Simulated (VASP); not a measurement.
For cubic NaCl (space group Fm-3m) compressed to a lattice constant of 5.50 Å, PBE GGA, VASP's PBE PAW potentials (set 64) in VASP gives ε∞ = 2.57, a static ε₀ = 5.11 and a transverse optical mode at 195 cm⁻¹.

Problem. Estimate the longitudinal optical frequency at Γ.

Solution. By the Lyddane-Sachs-Teller relation, ω_LO = ω_TO √(ε₀/ε∞) = 195 × √(5.11/2.57) = 275 cm⁻¹.

The structure comes from a computed database's NaCl entry; how it stands against other phases isn't given here. The cell was not relaxed at this level: it is held smaller than at equilibrium, which raises the transverse mode and lowers ε₀ against uncompressed NaCl. The run is one of a series of settings (EDIFF = 1E-8, IBRION = 8, LEPSILON = .TRUE., NSW = 1 against the base run), some of them coarse on purpose.
